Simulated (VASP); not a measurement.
These are LDA (Ceperley-Alder, Perdew-Zunger), VASP's LDA PAW potentials (set 64) (plane waves; VASP) values and carry that method's errors.

VASP ran on this input.

### INCAR
```
# general
SYSTEM  = GeS
PREC    = Accurate
ENCUT   = 210   # plane-wave cut-off (eV)
LREAL   = .False.   # projection in real space or not
LASPH   = .True.   # aspherical one-centre terms

# electronic loop
EDIFF   = 1E-6   # SCF stop (eV)
NELM    = 100
ALGO    = Normal
LMAXMIX = 4   # l cut-off of mixed one-centre charges

# smearing
ISMEAR  = -1   # Fermi-Dirac
SIGMA   = 0.2

# ions
ISIF    = 2   # forces and stress, cell fixed

# output
LWAVE   = .False.
LCHARG  = .False.
```

**KPOINTS**
```
kpoints
0
gamma
4 4 4
0.5 0.5 0.5
```

### POSCAR
```
GeS
1
   10.8594490000     0.0000000000     0.0000000000
    0.0000000000     3.6294430000     0.0000000000
    0.0000000000     0.0000000000     4.5561490000
Ge S
4 4
Direct
  0.8722500000   0.2500000000   0.3668900000
  0.1277500000   0.7500000000   0.6331100000
  0.6277500000   0.7500000000   0.8668900000
  0.3722500000   0.2500000000   0.1331100000
  0.6548300000   0.2500000000   0.5147900000
  0.3451700000   0.7500000000   0.4852100000
  0.8451700000   0.7500000000   0.0147900000
  0.1548300000   0.2500000000   0.9852100000
```

POTCAR, in this order: Ge_d S (LDA.64 set). Program: vasp_std.

This cut-off is far too low for the Ge d electrons. The total energy is not converged, and the pressure is mostly Pulay error, not the crystal's real pressure at this volume. Relaxed volumes would come out too low.

Question: Predict the energy per atom (σ→0), pressure.

Answer: 
| Property | Value |
|---|---|
| energy per atom (σ→0) | -4.693 eV/atom |
| pressure | -55.97 GPa |

**OSZICAR**
```
...
DAV:   7    -0.375796313438E+02    0.59742E-01   -0.84872E-01   848   0.556E+00    0.156E+00
DAV:   8    -0.375659760950E+02    0.13655E-01   -0.10374E-01   992   0.224E+00    0.444E-01
DAV:   9    -0.375647296905E+02    0.12464E-02   -0.98076E-03   872   0.494E-01    0.165E-01
DAV:  10    -0.375647431430E+02   -0.13452E-04   -0.11757E-03   920   0.129E-01    0.805E-02
DAV:  11    -0.375647371379E+02    0.60050E-05   -0.81001E-05   912   0.399E-02    0.447E-02
DAV:  12    -0.375647352156E+02    0.19223E-05   -0.16912E-05   920   0.288E-02    0.127E-02
DAV:  13    -0.375647356214E+02   -0.40573E-06   -0.24711E-06   656   0.694E-03
   1 F= -.37564736E+02 E0= -.37546260E+02  d E =-.369516E-01
```

The structure comes from a computed database's GeS entry (orthorhombic, Pnma). The cell was not relaxed at this level. The k-mesh is coarse (spacing up to 0.43 per Å, 2π included), so the numbers may not be converged in it. The run is one of a series of settings (ENCUT = 210, SIGMA = 0.2, KPOINTS 4×4×4 Γ-centred mesh shifted by (0.5, 0.5, 0.5) against the base run), some of them coarse on purpose.
